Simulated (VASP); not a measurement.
Computed with PBEsol GGA, VASP's PBE PAW potentials (set 64) (plane waves; VASP).

The input files of a VASP run:

File POSCAR:
```
LiHg
1
    3.2528266832     0.0000000000     0.0000000000
    0.0000000000     3.2528266832     0.0000000000
    0.0000000000     0.0000000000     3.2528266832
Li Hg
1 1
Direct
  0.5000000000   0.5000000000   0.5000000000
  0.0000000000   0.0000000000   0.0000000000
```

### INCAR
```
! general
SYSTEM =LiHg
PREC   =Accurate
ENCUT  =650   ! plane-wave cut-off (eV)
LREAL  =.FALSE.   ! projection in real space or not
LASPH  =.TRUE.   ! aspherical one-centre terms

! electronic loop
EDIFF  =1E-7   ! SCF stop (eV)
NELM   =100
ALGO   =Normal   ! blocked Davidson
LMAXMIX=6   ! l cut-off of mixed one-centre charges

! smearing
ISMEAR =1   ! Methfessel-Paxton
SIGMA  =0.1   ! width (eV)

! functional
GGA    =PS

! ions
IBRION =6   ! finite differences
NSW    =1   ! most ionic steps
ISIF   =3   ! ions, shape and volume
POTIM  =0.015
NFREE  =2

! output
LWAVE  =.FALSE.
LCHARG =.FALSE.
```

**KPOINTS**
```
Automatic mesh
0
Gamma
10 10 10
0 0 0
```

POTCAR, in this order: Li_sv Hg (PBE.64 set). Program: vasp_std.

Output of the run:

File OUTCAR:
```


   1 f  =    8.420493 THz    52.907518 2PiTHz  280.877414 cm-1    34.824345 meV

   2 f  =    8.420493 THz    52.907518 2PiTHz  280.877414 cm-1    34.824345 meV

   3 f  =    8.420493 THz    52.907518 2PiTHz  280.877414 cm-1    34.824345 meV

   4 f/i=    0.009240 THz     0.058059 2PiTHz    0.308228 cm-1     0.038215 meV

   5 f/i=    0.009240 THz     0.058059 2PiTHz    0.308228 cm-1     0.038215 meV

   6 f/i=    0.009240 THz     0.058059 2PiTHz    0.308228 cm-1     0.038215 meV

 ELASTIC MODULI CONTR FROM IONIC RELAXATION (kBar)
 Direction    XX          YY          ZZ          XY          YZ          ZX
 --------------------------------------------------------------------------------
 XX           0.0000      0.0000      0.0000      0.0000      0.0000      0.0000
 YY           0.0000      0.0000      0.0000      0.0000      0.0000      0.0000
 ZZ           0.0000      0.0000      0.0000      0.0000      0.0000      0.0000
 XY           0.0000      0.0000      0.0000      0.0000      0.0000      0.0000
 YZ           0.0000      0.0000      0.0000      0.0000      0.0000      0.0000
 ZX           0.0000      0.0000      0.0000      0.0000      0.0000      0.0000
 --------------------------------------------------------------------------------

 TOTAL ELASTIC MODULI (kBar)
 Direction    XX          YY          ZZ          XY          YZ          ZX
 --------------------------------------------------------------------------------
 XX         728.4520    276.5946    276.5946      0.0000     -0.0000     -0.0000
 YY         276.5946    728.4520    276.5946      0.0000      0.0000     -0.0000
 ZZ         276.5946    276.5946    728.4520     -0.0000      0.0000     -0.0000
 XY           0.0000      0.0000     -0.0000    296.8244      0.0000      0.0000
 YZ          -0.0000      0.0000      0.0000      0.0000    296.8244      0.0000
 ZX          -0.0000     -0.0000     -0.0000      0.0000      0.0000    296.8244
 --------------------------------------------------------------------------------
```
(Selected blocks of OUTCAR.)

Finite-difference elastic constants of metals are sensitive to mesh and smearing; shear constants can be off by tens of GPa.

The structure comes from a computed database's LiHg entry (Pm-3m); how it stands against other phases isn't given here. It was relaxed first. The electron count is odd and the run is not spin-polarised, which forces a metal.
